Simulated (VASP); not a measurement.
# Sb7Mo3 (I4/mmm) in VASP: settings compared, part 2 of 2

VASP 6.6.1.

### 4 Relaxation of cell and atoms, LDA

Contents of INCAR:

```
PREC = Accurate
ENCUT = 600
EDIFF = 1E-6
ISMEAR = 0
SIGMA = 0.03
LREAL = False
LASPH = True
NELM = 80
ALGO = Normal
ISIF = 3
LWAVE = False
LCHARG = False
GGA = CA
IBRION = 2
NSW = 90
EDIFFG = -0.01
KPAR = 4
```

Contents of KPOINTS:

```
regular mesh
0
Gamma
  4 4 4
```

Contents of POSCAR:

```
Sb7Mo3
1.0
   -4.7755000000      4.7755000000      4.7615000000
    4.7755000000     -4.7755000000      4.7615000000
    4.7755000000      4.7755000000     -4.7615000000
Mo Sb
6 14
Direct
    0.0000000000      0.3436000000      0.3436000000
    0.0000000000      0.6564000000      0.6564000000
    0.3436000000      0.0000000000      0.3436000000
    0.6564000000      0.0000000000      0.6564000000
    0.3442000000      0.3442000000      0.0000000000
    0.6558000000      0.6558000000      0.0000000000
    0.7500000000      0.2500000000      0.5000000000
    0.2500000000      0.7500000000      0.5000000000
    0.5000000000      0.2501000000      0.7501000000
    0.5000000000      0.7499000000      0.2499000000
    0.2501000000      0.5000000000      0.7501000000
    0.7499000000      0.5000000000      0.2499000000
    0.3244200000      0.3244200000      0.3246400000
    0.6755800000      0.6755800000      0.6753600000
    0.3244200000      0.9997800000      0.0000000000
    0.6755800000      0.0002200000      0.0000000000
    0.9997800000      0.9997800000      0.6753600000
    0.0002200000      0.0002200000      0.3246400000
    0.9997800000      0.3244200000      0.0000000000
    0.0002200000      0.6755800000      0.0000000000
```

Potentials or basis: VASP PAW LDA potentials, release 64 (Mo_sv, Sb).

On the command line:

```bash
$ cat potpaw_LDA.64/Mo_sv/POTCAR potpaw_LDA.64/Sb/POTCAR > POTCAR
$ mpirun -np 4 vasp_std > vasp.out
```

It took 19 min on 4 MPI ranks of Intel Xeon Platinum 8488C (Sapphire Rapids), shared host; peak memory 0.88 GiB.

Results (log left out):

| Item | Value |
| --- | --- |
| Free energy | -141.6554 eV |
| Relaxed volume | 21.37 Å³/atom |
| Relaxed cell | a = 8.218 Å, b = 8.218 Å, c = 8.218 Å, α = 109.46°, β = 109.46°, γ = 109.49° |
| Space group after relaxing (to 0.05 Å) | Im-3m (No. 229) |
| Energy gained by relaxing | 4.1 meV/atom |
| Ionic steps | 6 |
| Pressure after relaxing | 0.0 GPa |
| Largest force after relaxing | 0.009 eV/Å |
| Band gap on the k mesh | none (metal or under the smearing width) |

Forces in eV/Å, atoms in the order of the input:
```
Mo   0.006  0.000  0.000
Mo  -0.006  0.000  0.000
Mo   0.000  0.006  0.000
Mo   0.000 -0.006  0.000
Mo   0.000  0.000  0.007
Mo   0.000  0.000 -0.007
Sb   0.000  0.000  0.000
Sb   0.000  0.000  0.000
Sb   0.002  0.000  0.000
Sb  -0.002  0.000  0.000
Sb   0.000  0.002  0.000
Sb   0.000 -0.002  0.000
Sb  -0.006 -0.006 -0.003
Sb   0.006  0.006  0.003
Sb   0.006 -0.006 -0.003
Sb  -0.006  0.006  0.003
Sb   0.006  0.006 -0.003
Sb  -0.006 -0.006  0.003
Sb  -0.006  0.006 -0.003
Sb   0.006 -0.006  0.003
```

The path:
| step | energy change (eV) | largest force (eV/Å) | pressure (GPa) | volume (Å³) |
| --- | --- | --- | --- | --- |
| 1 | 0.0000 | 0.3071 | -2.20 | 434.35 |
| 2 | 0.0434 | 0.0469 | 3.65 | 415.90 |
| 3 | -0.0691 | 0.2046 | 0.24 | 426.08 |
| 4 | -0.0811 | 0.0597 | 0.08 | 426.82 |
| 5 | -0.0817 | 0.0663 | 0.03 | 427.03 |
| 6 | -0.0822 | 0.0094 | -0.03 | 427.31 |

Final structure:
```xyz
20
Lattice="-4.7454 4.7454 4.7439 4.7454 -4.7454 4.7439 4.7454 4.7454 -4.7439" Properties=species:S:1:pos:R:3 pbc="T T T"
Mo    3.2491    0.0000    0.0000
Mo    6.2417    0.0000    0.0000
Mo    0.0000    3.2491    0.0000
Mo    0.0000    6.2417    0.0000
Mo    0.0000    0.0000    3.2495
Mo    0.0000    0.0000    6.2382
Sb    0.0000    4.7454    2.3719
Sb    4.7454    0.0000    2.3719
Sb    2.3713    4.7454    0.0000
Sb    2.3742    0.0000    4.7439
Sb    4.7454    2.3713    0.0000
Sb    0.0000    2.3742    4.7439
Sb    1.5298    1.5298    1.5295
Sb    3.2157    3.2157    3.2144
Sb    3.2157    6.2752   -3.2144
Sb    1.5298   -1.5298    7.9583
Sb    3.2157    3.2157   -3.2144
Sb    1.5298    1.5298    7.9583
Sb    1.5298   -1.5298    1.5295
Sb    3.2157    6.2752    3.2144
```

Levels at points of the mesh, in eV from the Fermi level:
```
           k point  band 73  band 74  band 75  band 76  band 77  band 78  band 79  band 80  band 81  band 82
(0.00, 0.00, 0.00)    -0.60    -0.60    -0.60    -0.36     0.24     0.24     0.24     1.29     1.75     1.75
(0.50, 0.00, 0.00)    -0.27    -0.16    -0.10    -0.04    -0.03     0.02     0.34     1.52     1.81     1.82
(0.50, 0.50, 0.00)    -0.27    -0.15    -0.10    -0.04    -0.03     0.02     0.34     1.52     1.81     1.82
(0.50, 0.50, 0.50)    -0.14    -0.13    -0.13     0.15     0.15     0.15     0.45     1.39     1.54     1.84
```

### 5 Relaxation of cell and atoms, LDA

This run uses another cell than the first one, of 21.37 Å³/atom, 0.984 times its volume.

INCAR: that of step 4 with these lines changed.

```diff
@@ -2,3 +2,3 @@
 ENCUT = 600
-EDIFF = 1E-6
+EDIFF = 1E-7
 ISMEAR = 0
@@ -15,3 +15,3 @@
 NSW = 90
-EDIFFG = -0.01
+EDIFFG = -0.005
 KPAR = 4
```

KPOINTS is that of step 4.

Contents of POSCAR:

```
Sb7Mo3                                  
1.0
   -4.7454372582      4.7454372582      4.7438879949
    4.7454372582     -4.7454372582      4.7438879949
    4.7454372582      4.7454372582     -4.7438879949
  Mo              Sb            
     6    14
Direct
     0.0000000000000000    0.3423436720471226    0.3423436720471226
     0.0000000000000000    0.6576563279528773    0.6576563279528773
     0.3423436720471226    0.0000000000000000    0.3423436720471226
     0.6576563279528773    0.0000000000000000    0.6576563279528773
     0.3424976477588915    0.3424976477588915    0.0000000000000000
     0.6575023522411085    0.6575023522411085    0.0000000000000000
     0.7500000000000000    0.2500000000000000    0.5000000000000000
     0.2500000000000000    0.7500000000000000    0.5000000000000000
     0.5000000000000000    0.2498484578346840    0.7498484578346838
     0.5000000000000000    0.7501515421653162    0.2501515421653161
     0.2498484578346840    0.5000000000000000    0.7498484578346838
     0.7501515421653162    0.5000000000000000    0.2501515421653161
     0.3223895066734598    0.3223895066734598    0.3223663993406323
     0.6776104933265402    0.6776104933265402    0.6776336006593677
     0.3223895066734598    0.0000231073328275    1.0000000000000000
     0.6776104933265402    0.9999768926671724    0.0000000000000000
     0.0000231073328275    0.0000231073328275    0.6776336006593677
     0.9999768926671724    0.9999768926671724    0.3223663993406323
     0.0000231073328275    0.3223895066734598    0.0000000000000000
     0.9999768926671724    0.6776104933265402    1.0000000000000000
```

On the command line:

```bash
$ cat potpaw_LDA.64/Mo_sv/POTCAR potpaw_LDA.64/Sb/POTCAR > POTCAR
$ mpirun -np 4 vasp_std > vasp.out
```

Run time: 11 min. Hardware: 4 MPI ranks of Intel Xeon Platinum 8488C (Sapphire Rapids), shared host; peak memory 0.83 GiB.

It converged, with:

* Free energy: -141.6541 eV
* Relaxed volume: 21.36 Å³/atom
* Relaxed cell: a = 8.217 Å, b = 8.217 Å, c = 8.217 Å, α = 109.46°, β = 109.46°, γ = 109.49°
* Space group after relaxing (to 0.05 Å): Im-3m (No. 229)
* Energy gained by relaxing: 0.0 meV/atom
* Ionic steps: 4
* Pressure after relaxing: 0.0 GPa
* Largest force after relaxing: 0.005 eV/Å
* Band gap on the k mesh: none (metal or under the smearing width)

Forces on the atoms (eV/Å):
```
Mo   0.003  0.000  0.000
Mo  -0.003  0.000  0.000
Mo   0.000  0.003  0.000
Mo   0.000 -0.003  0.000
Mo   0.000  0.000  0.004
Mo   0.000  0.000 -0.004
Sb   0.000  0.000  0.000
Sb   0.000  0.000  0.000
Sb   0.001  0.000  0.000
Sb  -0.001  0.000  0.000
Sb   0.000  0.001  0.000
Sb   0.000 -0.001  0.000
Sb  -0.003 -0.003 -0.001
Sb   0.003  0.003  0.001
Sb   0.003 -0.003 -0.001
Sb  -0.003  0.003  0.001
Sb   0.003  0.003 -0.001
Sb  -0.003 -0.003  0.001
Sb  -0.003  0.003 -0.001
Sb   0.003 -0.003  0.001
```

Final structure:
```xyz
20
Lattice="-4.7448 4.7448 4.7435 4.7448 -4.7448 4.7435 4.7448 4.7448 -4.7435" Properties=species:S:1:pos:R:3 pbc="T T T"
Mo    3.2488    0.0000    0.0000
Mo    1.4960    4.7448    4.7435
Mo    0.0000    3.2488    0.0000
Mo    4.7448    1.4960    4.7435
Mo    0.0000    0.0000    3.2494
Mo    0.0000    0.0000    6.2375
Sb    0.0000    4.7448    2.3717
Sb    4.7448    0.0000    2.3717
Sb    2.3710    4.7448    0.0000
Sb    2.3738    0.0000    4.7435
Sb    4.7448    2.3710    0.0000
Sb    0.0000    2.3738    4.7435
Sb    1.5294    1.5294    1.5293
Sb    3.2154    3.2154    3.2142
Sb   -1.5294    1.5294    1.5293
Sb    6.2742    3.2154    3.2142
Sb    3.2154    3.2154   -3.2142
Sb    1.5294    1.5294    7.9576
Sb    6.2742    3.2154   -3.2142
Sb   -1.5294    1.5294    7.9576
```

Levels at points of the mesh, in eV from the Fermi level:
| k point | band 73 | band 74 | band 75 | band 76 | band 77 | band 78 | band 79 | band 80 | band 81 | band 82 |
| --- | --- | --- | --- | --- | --- | --- | --- | --- | --- | --- |
| (0.00, 0.00, 0.00) | -0.60 | -0.60 | -0.60 | -0.36 | 0.24 | 0.24 | 0.24 | 1.29 | 1.75 | 1.75 |
| (0.50, 0.00, 0.00) | -0.27 | -0.16 | -0.10 | -0.04 | -0.03 | 0.02 | 0.34 | 1.52 | 1.81 | 1.82 |
| (0.50, 0.50, 0.00) | -0.27 | -0.15 | -0.10 | -0.04 | -0.03 | 0.02 | 0.34 | 1.52 | 1.81 | 1.82 |
| (0.50, 0.50, 0.50) | -0.14 | -0.13 | -0.13 | 0.15 | 0.15 | 0.15 | 0.45 | 1.39 | 1.54 | 1.84 |

Spin-orbit coupling is left out, which matters for the levels of Sb.
